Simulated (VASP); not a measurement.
## CrSb (relaxed from the CsCl type structure, space group Pm-3m): computed properties

All values below come from PBEsol GGA, VASP's PBE PAW potentials (set 64) (plane waves; VASP), without spin polarisation. CrSb's known NiAs-type phase is antiferromagnetic, and magnetic moments could enlarge the cell found here.

| Item | Result |
|---|---|
| space group | Pm-3m (221) |
| cell | a = 3.165 Å, b = 3.165 Å, c = 3.165 Å, α = 90.00°, β = 90.00°, γ = 90.00° |
| volume per atom | 15.86 Å³/atom |
| band gap (over mesh and band path) | none (metal, semimetal or under 0.01 eV) |
| density | 9.10 g/cm³ |

```
CrSb
1.0
    3.16524     0.00000     0.00000
    0.00000     3.16524     0.00000
    0.00000     0.00000     3.16524
Cr Sb
1 1
Cartesian
  0.00000   0.00000   0.00000
  1.58262   1.58262   1.58262
```

Unless said otherwise, spin-orbit coupling is left out, though it shifts the bands of the heavy elements here.

The structure was generated: CrSb was put into the CsCl type type (Pm-3m), which need not be its known phase. It was relaxed first, which changed the volume by -33 %. Symmetry was kept, so distortions that lower it aren't found.
